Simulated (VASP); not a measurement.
A convergence study with VASP on CuI (zinc blende): one setting is varied, all else stays as given below, so the limit is that of these other settings. The cell's lengths are 1 % over those of the tabulated start and one atom is moved, so it is off equilibrium.

```
CELL_PARAMETERS angstrom
      0.00000     3.05525     3.05525
      3.05525     0.00000     3.05525
      3.05525     3.05525     0.00000
ATOMIC_POSITIONS crystal
  Cu 0.00000 0.00000 0.00000
  I  0.24008 0.25992 0.25992
```

The numbers are results of PBE GGA, VASP's PBE PAW potentials (set 64) (plane waves; VASP 6.6.1), not measurements. The tightest run used: 1000 eV cut-off, 8×8×8 Γ-centred mesh, Gaussian smearing of 0.050 eV, potentials Cu I.

Gaps are read on the run's mesh, which can miss a band edge.

```csv
setting,E (eV/atom),pressure (GPa),gap on the mesh (eV),plane waves
ENCUT = 150,9.0423,-437.86,1.277,259
ENCUT = 200,-1.9497,-60.32,1.184,380
ENCUT = 250,-2.7376,-8.31,1.111,531
ENCUT = 300,-2.7790,-0.99,1.066,692
ENCUT = 350,-2.7805,-0.52,1.064,877
ENCUT = 400,-2.7788,-0.68,1.067,1056
ENCUT = 450,-2.7784,-0.62,1.069,1254
```

Problem. These are the cheaper rows. Estimate the results at ENCUT = 1000, and how far the last row shown lies from them.

Solution. 
| quantity | tightest run | last row shown is off by |
|---|---|---|
| E (eV/atom) | -2.7786 | 0.0002 |
| pressure (GPa) | -0.46 | -0.16 |
| gap on the mesh (eV) | 1.069 | -0.001 |

Left out are rungs that failed or repeat a setting and relaxations that didn't move; long series are thinned to 24 rows.

The compound is CuI in the zinc blende structure. The cell was not relaxed at this level, it is distorted from the ideal structure.
